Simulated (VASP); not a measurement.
Here is the system:

```
MgTe
1.0
    0.00000     3.23453     3.23453
    3.23453     0.00000     3.23453
    3.23453     3.23453     0.00000
Mg Te
1 1
Cartesian
  0.00000   0.00000   0.00000
  1.61726   1.61726   1.61726
```

Method: rev-vdW-DF2, VASP's PBE PAW potentials (set 64) (plane waves; VASP). Run with 520 eV cut-off, 7×7×7 Γ-centred mesh, Gaussian smearing of 0.050 eV, potentials Mg Te.

Q: The job: MgTe (zinc blende), 2 atoms, rev-vdW-DF2, static run, 520 eV, 7×7×7 Γ-centred mesh. Roughly how much core time does it take on a busy server core?

A: About 70 core-seconds (one run on a shared machine, a rough figure). It had 20 irreducible k-points, 8 bands, up to 1841 plane waves and 13 electronic steps.

The compound is MgTe in the zinc blende structure, whereas wurtzite is the usual form. It was relaxed first.
